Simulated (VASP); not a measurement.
Computed with PBE GGA with D3 dispersion (Becke-Johnson damping), VASP's PBE PAW potentials (set 64) (plane waves; VASP).

Input for VASP

INCAR:
```
PREC = Normal
ALGO = Normal
IBRION = 2
SYSTEM = C on Sc
NELM = 100   # most electronic steps
LDIPOL = .TRUE.
LWAVE = .TRUE.
IDIPOL = 3
EDIFFG = -0.03
EDIFF = 1E-5
IVDW = 12   # D3, Becke-Johnson
ISMEAR = 1   # Methfessel-Paxton
SIGMA = 0.1
ISIF = 2   # forces and stress, cell fixed
DIPOL = 0.5 0.5 0.5
NSW = 120   # most ionic steps
LCHARG = .FALSE.
ENCUT = 450
NELMIN = 4
LMAXMIX = 4   # l cut-off of mixed one-centre charges
SYMPREC = 1E-4
LREAL = Auto   # projection in real space or not
LASPH = .TRUE.
GGA = PE
```

### KPOINTS
```
Automatic
0
gamma
  4 4 1
```

File POSCAR:
```
C on Sc
1
    6.5085480000     0.0000000000     0.0000000000
   -3.2542740000     5.6365680000     0.0000000000
    0.0000000000     0.0000000000    23.1700000000
Sc C
12 14
Direct
  0.1650471931   0.3326317825   0.3426065935
  0.1581619894   0.3460531402   0.5666752759
  0.3313166132   0.1694563663   0.4537629937
  0.1675855894   0.8349528069   0.3426065935
  0.1878921509   0.8418380106   0.5666752759
  0.3333330000   0.6666670000   0.4525075883
  0.6666670000   0.3333330000   0.3458464278
  0.6666670000   0.3333330000   0.5610435628
  0.8305436337   0.1618612469   0.4537629937
  0.6673682175   0.8324144106   0.3426065935
  0.6539468598   0.8121078491   0.5666752759
  0.8381387531   0.6686833868   0.4537629937
  0.2377786713   0.0479807678   0.6634271314
  0.1894926494   0.2386135026   0.6656114099
  0.3800959747   0.4742388345   0.6602775582
  0.3333330000   0.6666670000   0.6557319548
  0.5257611655   0.9058571403   0.6602775582
  0.4763984422   0.0953232749   0.6603530025
  0.6666670000   0.3333330000   0.6640405710
  0.6189248327   0.5236015578   0.6603530025
  0.8102020965   0.7622213287   0.6634271314
  0.7613864974   0.9508791468   0.6656114099
  0.9520192322   0.1897979035   0.6634271314
  0.9046767251   0.3810751673   0.6603530025
  0.0941428597   0.6199040253   0.6602775582
  0.0491208532   0.8105073506   0.6656114099
```

POTCAR, in this order: Sc_sv C (PBE.64 set). Program: vasp_std.

What VASP printed:

### OSZICAR
```
...
  16 F= -.20668224E+03 E0= -.20668203E+03  d E =-.859784E-02
       N       E                     dE             d eps       ncg     rms          rms(c)
DAV:   1    -0.200983533752E+03    0.16892E-02   -0.35655E-01  1072   0.504E+00    0.920E-02
DAV:   2    -0.200988658742E+03   -0.51250E-02   -0.26044E-02  1328   0.723E-01    0.317E-01
DAV:   3    -0.200984926003E+03    0.37327E-02   -0.13606E-02  1400   0.418E-01    0.562E-02
DAV:   4    -0.200984879019E+03    0.46984E-04   -0.82954E-04  1312   0.127E-01    0.343E-02
DAV:   5    -0.200984866659E+03    0.12359E-04   -0.19900E-04  1048   0.708E-02    0.231E-02
DAV:   6    -0.200984865398E+03    0.12608E-05   -0.40700E-05   832   0.354E-02
  17 F= -.20668384E+03 E0= -.20668370E+03  d E =-.159894E-02
       N       E                     dE             d eps       ncg     rms          rms(c)
DAV:   1    -0.200981825631E+03    0.30410E-02   -0.40464E-01  1056   0.538E+00    0.972E-02
DAV:   2    -0.200987343043E+03   -0.55174E-02   -0.28611E-02  1328   0.763E-01    0.325E-01
DAV:   3    -0.200983423924E+03    0.39191E-02   -0.14472E-02  1408   0.440E-01    0.599E-02
DAV:   4    -0.200983370562E+03    0.53362E-04   -0.86832E-04  1312   0.130E-01    0.355E-02
DAV:   5    -0.200983363615E+03    0.69475E-05   -0.22213E-04  1056   0.739E-02    0.259E-02
DAV:   6    -0.200983359283E+03    0.43314E-05   -0.55115E-05   880   0.397E-02
  18 F= -.20668443E+03 E0= -.20668434E+03  d E =-.218332E-02
       N       E                     dE             d eps       ncg     rms          rms(c)
DAV:   1    -0.200983225070E+03    0.13854E-03   -0.31410E-02  1096   0.141E+00    0.256E-02
DAV:   2    -0.200983484402E+03   -0.25933E-03   -0.16586E-03  1320   0.194E-01    0.629E-02
DAV:   3    -0.200983345734E+03    0.13867E-03   -0.60264E-04  1120   0.989E-02    0.189E-02
DAV:   4    -0.200983338638E+03    0.70957E-05   -0.45375E-05   800   0.343E-02
  19 F= -.20668493E+03 E0= -.20668482E+03  d E =-.498830E-03
       N       E                     dE             d eps       ncg     rms          rms(c)
DAV:   1    -0.200981798214E+03    0.15475E-02   -0.28187E-01  1056   0.423E+00    0.807E-02
DAV:   2    -0.200985136729E+03   -0.33385E-02   -0.17270E-02  1344   0.608E-01    0.249E-01
DAV:   3    -0.200982774883E+03    0.23618E-02   -0.83674E-03  1400   0.349E-01    0.497E-02
DAV:   4    -0.200982752944E+03    0.21939E-04   -0.47718E-04  1280   0.947E-02    0.286E-02
DAV:   5    -0.200982767110E+03   -0.14166E-04   -0.18305E-04  1008   0.651E-02    0.262E-02
DAV:   6    -0.200982751995E+03    0.15115E-04   -0.83047E-05   880   0.462E-02    0.755E-03
DAV:   7    -0.200982752536E+03   -0.54024E-06   -0.98848E-06   632   0.218E-02
  20 F= -.20668590E+03 E0= -.20668582E+03  d E =-.147193E-02
       N       E                     dE             d eps       ncg     rms          rms(c)
DAV:   1    -0.200975429126E+03    0.73229E-02   -0.11271E+00  1056   0.847E+00    0.160E-01
DAV:   2    -0.200987218843E+03   -0.11790E-01   -0.65923E-02  1336   0.120E+00    0.466E-01
DAV:   3    -0.200979495329E+03    0.77235E-02   -0.32217E-02  1400   0.660E-01    0.105E-01
DAV:   4    -0.200979288290E+03    0.20704E-03   -0.21457E-03  1368   0.209E-01    0.602E-02
DAV:   5    -0.200979278872E+03    0.94186E-05   -0.65856E-04  1240   0.126E-01    0.450E-02
DAV:   6    -0.200979253348E+03    0.25524E-04   -0.15937E-04   952   0.664E-02    0.172E-02
DAV:   7    -0.200979254534E+03   -0.11862E-05   -0.55886E-05   912   0.436E-02
  21 F= -.20668552E+03 E0= -.20668550E+03  d E =-.109660E-02
       N       E                     dE             d eps       ncg     rms          rms(c)
DAV:   1    -0.200980341456E+03   -0.10881E-02   -0.43523E-01  1056   0.526E+00    0.992E-02
DAV:   2    -0.200985236732E+03   -0.48953E-02   -0.26329E-02  1352   0.757E-01    0.295E-01
DAV:   3    -0.200981860873E+03    0.33759E-02   -0.11519E-02  1368   0.465E-01    0.634E-02
DAV:   4    -0.200981813756E+03    0.47116E-04   -0.81328E-04  1288   0.128E-01    0.387E-02
DAV:   5    -0.200981813883E+03   -0.12695E-06   -0.24134E-04  1056   0.774E-02    0.298E-02
DAV:   6    -0.200981800978E+03    0.12905E-04   -0.84929E-05   928   0.454E-02    0.106E-02
DAV:   7    -0.200981799308E+03    0.16701E-05   -0.16676E-05   624   0.217E-02
  22 F= -.20668613E+03 E0= -.20668608E+03  d E =-.170054E-02
       N       E                     dE             d eps       ncg     rms          rms(c)
DAV:   1    -0.200981359815E+03    0.44116E-03   -0.48248E-02  1064   0.170E+00    0.355E-02
DAV:   2    -0.200981828466E+03   -0.46865E-03   -0.27537E-03  1320   0.261E-01    0.870E-02
DAV:   3    -0.200981545307E+03    0.28316E-03   -0.10670E-03  1224   0.131E-01    0.248E-02
DAV:   4    -0.200981534379E+03    0.10927E-04   -0.72731E-05   952   0.409E-02    0.142E-02
DAV:   5    -0.200981534907E+03   -0.52788E-06   -0.31516E-05   776   0.314E-02
  23 F= -.20668641E+03 E0= -.20668636E+03  d E =-.285755E-03
       N       E                     dE             d eps       ncg     rms          rms(c)
DAV:   1    -0.200981292593E+03    0.24179E-03   -0.91413E-03  1072   0.736E-01    0.167E-02
DAV:   2    -0.200981368704E+03   -0.76111E-04   -0.51457E-04  1336   0.107E-01    0.328E-02
DAV:   3    -0.200981332979E+03    0.35725E-04   -0.16751E-04   968   0.523E-02    0.132E-02
DAV:   4    -0.200981329285E+03    0.36947E-05   -0.12339E-05   616   0.246E-02
  24 F= -.20668645E+03 E0= -.20668640E+03  d E =-.319543E-03
       N       E                     dE             d eps       ncg     rms          rms(c)
DAV:   1    -0.200980951991E+03    0.38099E-03   -0.39706E-02  1056   0.149E+00    0.320E-02
DAV:   2    -0.200981252086E+03   -0.30009E-03   -0.20055E-03  1304   0.219E-01    0.637E-02
DAV:   3    -0.200981102574E+03    0.14951E-03   -0.61846E-04  1184   0.108E-01    0.244E-02
DAV:   4    -0.200981093742E+03    0.88314E-05   -0.62240E-05   880   0.367E-02
  25 F= -.20668665E+03 E0= -.20668662E+03  d E =-.204786E-03
       N       E                     dE             d eps       ncg     rms          rms(c)
DAV:   1    -0.200980780836E+03    0.32174E-03   -0.15446E-02  1064   0.936E-01    0.245E-02
DAV:   2    -0.200980854627E+03   -0.73791E-04   -0.76637E-04  1240   0.128E-01    0.281E-02
DAV:   3    -0.200980861539E+03   -0.69115E-05   -0.21951E-04  1048   0.598E-02    0.269E-02
DAV:   4    -0.200980838538E+03    0.23001E-04   -0.77275E-05   808   0.431E-02    0.137E-02
DAV:   5    -0.200980835828E+03    0.27101E-05   -0.14402E-05   632   0.256E-02
  26 F= -.20668667E+03 E0= -.20668664E+03  d E =-.223585E-03
       N       E                     dE             d eps       ncg     rms          rms(c)
DAV:   1    -0.200980515528E+03    0.32301E-03   -0.24942E-02  1056   0.121E+00    0.219E-02
DAV:   2    -0.200980651276E+03   -0.13575E-03   -0.11364E-03  1344   0.170E-01    0.346E-02
DAV:   3    -0.200980618393E+03    0.32883E-04   -0.23420E-04  1040   0.647E-02    0.191E-02
DAV:   4    -0.200980609660E+03    0.87328E-05   -0.32228E-05   688   0.288E-02
  27 F= -.20668681E+03 E0= -.20668679E+03  d E =-.140809E-03
       N       E                     dE             d eps       ncg     rms          rms(c)
DAV:   1    -0.200978952581E+03    0.16658E-02   -0.22600E-01  1056   0.363E+00    0.687E-02
DAV:   2    -0.200980222390E+03   -0.12698E-02   -0.98914E-03  1312   0.487E-01    0.120E-01
DAV:   3    -0.200979777209E+03    0.44518E-03   -0.25426E-03  1400   0.211E-01    0.553E-02
DAV:   4    -0.200979715555E+03    0.61654E-04   -0.25794E-04  1152   0.741E-02    0.295E-02
DAV:   5    -0.200979722258E+03   -0.67030E-05   -0.10328E-04  1016   0.528E-02    0.230E-02
DAV:   6    -0.200979715880E+03    0.63784E-05   -0.87745E-05   936   0.483E-02
  28 F= -.20668702E+03 E0= -.20668702E+03  d E =-.348139E-03
```

**OUTCAR**
```
------------------------ aborting loop because EDIFF is reached ----------------------------------------
 Edisp (eV)   -5.70730
  FORCE on cell =-STRESS in cart. coord.  units (eV):
  Direction    XX          YY          ZZ          XY          YZ          ZX
  --------------------------------------------------------------------------------------
  Total      11.15998    11.15998    -0.82546    -0.00000     0.00000    -0.00000
  in kB      21.03532    21.03532    -1.55590    -0.00000     0.00000    -0.00000
  external pressure =       13.50 kB  Pullay stress =        0.00 kB
  volume of cell :      850.01
      direct lattice vectors                 reciprocal lattice vectors
     6.508548000  0.000000000  0.000000000     0.153644100  0.088706461  0.000000000
    -3.254274000  5.636568000  0.000000000     0.000000000  0.177412922  0.000000000
     0.000000000  0.000000000 23.170000000     0.000000000  0.000000000  0.043159258
 POSITION                                       TOTAL-FORCE (eV/Angst)
 -----------------------------------------------------------------------------------
     -0.00954      1.85992      8.02052        -0.004027     -0.002281      0.001034
     -0.10901      1.95840     13.11774        -0.012576     -0.000705     -0.000267
      1.60283      0.95012     10.56214         0.003703     -0.001452      0.001222
     -1.63876      4.71487      8.02052         0.000038      0.004627      0.001034
     -1.50374      4.75177     13.11774         0.005678      0.011243     -0.000267
     -0.00000      3.75771     10.49969         0.000000     -0.000000      0.004491
      3.25428      1.87885      8.14463        -0.000000     -0.000000      0.015481
      3.25428      1.87885     13.04311        -0.000000     -0.000000     -0.014921
      4.88430      0.91304     10.56214        -0.000594      0.003932      0.001222
      1.64831      4.69834      8.02052         0.003988     -0.002347      0.001034
      1.61276      4.56296     13.11774         0.006898     -0.010539     -0.000267
      3.27568      3.77341     10.56214        -0.003108     -0.002481      0.001222
      1.39079      0.26574     15.33401         0.023129      0.006028     -0.004964
      0.45852      1.34577     15.37155         0.002668      0.010933      0.002835
      0.93384      2.67765     15.25361         0.019465     -0.018782      0.000462
     -0.00000      3.75771     15.13979        -0.000000     -0.000000      0.000451
      0.46844      5.10647     15.25361         0.006533      0.026249      0.000462
      2.78536      0.54095     15.27641         0.012762     -0.003151      0.005697
      3.25428      1.87885     15.36496        -0.000000     -0.000000     -0.023556
      2.33007      2.95390     15.27641        -0.009110     -0.009477      0.005697
      2.78902      4.29924     15.33401        -0.006344     -0.023044     -0.004964
      1.85954      5.36077     15.37155        -0.010802     -0.003156      0.002835
      5.58301      1.07158     15.33401        -0.016785      0.017016     -0.004964
      4.64739      2.14172     15.27641        -0.003652      0.012628      0.005697
     -1.40228      3.48902     15.25361        -0.025998     -0.007467      0.000462
     -2.31806      4.56659     15.37155         0.008134     -0.007777      0.002835
 -----------------------------------------------------------------------------------
    total drift:                               -0.014645      0.008451      0.000002
  FREE ENERGIE OF THE ION-ELECTRON SYSTEM (eV)
  ---------------------------------------------------
  free  energy   TOTEN  =      -206.6870193515 eV

  energy  without entropy=     -206.6870269159  energy(sigma->0) =     -206.68702187

 reached required accuracy - stopping structural energy minimisation
```
(Selected blocks of OUTCAR.)

CONTCAR:
```
C on Sc
   1.00000000000000
     6.5085480000000002    0.0000000000000000    0.0000000000000000
    -3.2542740000000001    5.6365679999999996    0.0000000000000000
     0.0000000000000000    0.0000000000000000   23.1700000000000017
  Sc              C
    12    14
Direct
     0.1635214414715936    0.3299734509417569    0.3461598732378643
     0.1569743608788959    0.3474446983543176    0.5661518442044156
     0.3305476713009687    0.1685631239405276    0.4558542582676486
     0.1664530094701607    0.8364785585284066    0.3461598732378643
     0.1904713375754211    0.8430256391211041    0.5661518442044156
     0.3333330000000032    0.6666669999999968    0.4531587112794837
     0.6666669999999968    0.3333330000000032    0.3515163431280616
     0.6666669999999968    0.3333330000000032    0.5629309705659021
     0.8314368760594725    0.1619855473604385    0.4558542582676486
     0.6700265490582431    0.8335469905298393    0.3461598732378643
     0.6525553016456824    0.8095286624245792    0.5661518442044156
     0.8380144526395614    0.6694523286990316    0.4558542582676486
     0.2372590914151381    0.0471463227427324    0.6618043691298721
     0.1898275179173412    0.2387572160016499    0.6634246873102374
     0.3810035427716442    0.4750494559872886    0.6583344604826600
     0.3333330000000032    0.6666669999999968    0.6534219742993271
     0.5249505440127114    0.9059540868843573    0.6583344604826600
     0.4759399340099846    0.0959719534475950    0.6593184817370747
     0.6666669999999968    0.3333330000000032    0.6631400776179459
     0.6200320194376177    0.5240600659900152    0.6593184817370747
     0.8098872313275941    0.7627409085848620    0.6618043691298721
     0.7612427839983501    0.9510703019156911    0.6634246873102374
     0.9528536772572674    0.1901127686724055    0.6618043691298721
     0.9040280465524049    0.3799679805623826    0.6593184817370747
     0.0940459131156425    0.6189964572283557    0.6583344604826600
     0.0489296980843086    0.8101724820826591    0.6634246873102374
```

The cell was held fixed and only the atoms moved, so stress remains at the end. At this cut-off it also carries a Pulay error.

The cell is a single graphene layer on a three-layer Sc slab with vacuum. Both share one in-plane lattice, which fits graphene and compresses the Sc.
